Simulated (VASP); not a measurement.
VASP runs on SrO (rock salt) share one base input (PBE GGA, plane waves, VASP's PBE PAW potentials (set 64)) and change the settings named in each case.

POSCAR:
```
SrO
1
    0.0000000000     2.6316000000     2.6316000000
    2.6316000000     0.0000000000     2.6316000000
    2.6316000000     2.6316000000     0.0000000000
Sr O
1 1
Direct
  0.0000000000   0.0000000000   0.0000000000
  0.5000000000   0.5000000000   0.5000000000
```

File KPOINTS:
```
kpoints
0
Gamma
  8 8 8
0 0 0
```

**INCAR**
```
SYSTEM = SrO
PREC = Accurate
ENCUT = 520
EDIFF = 1E-6
NELM = 100
ALGO = Normal
LREAL = .FALSE.
LASPH = .TRUE.
ISMEAR = 0
SIGMA = 0.05
GGA = PE
LMAXMIX = 4
LWAVE = .FALSE.
LCHARG = .FALSE.
ISIF = 2
```

POTCAR, in this order: Sr_sv O (PBE.64 set). Program: vasp_std.

| change | P (GPa) | electronic steps |
|---|---|---|
| base run | -2.61 | 13 |
| ALGO = Fast | -2.60 | 19 |
| ALGO = VeryFast | -2.61 | 25 |
| ALGO = All | -2.61 | 21 |
| ALGO = Damped | -2.62 | 82 |
| ALGO = Conjugate | -2.61 | 21 |

The compound is SrO in the rock salt structure. The cell was not relaxed at this level.
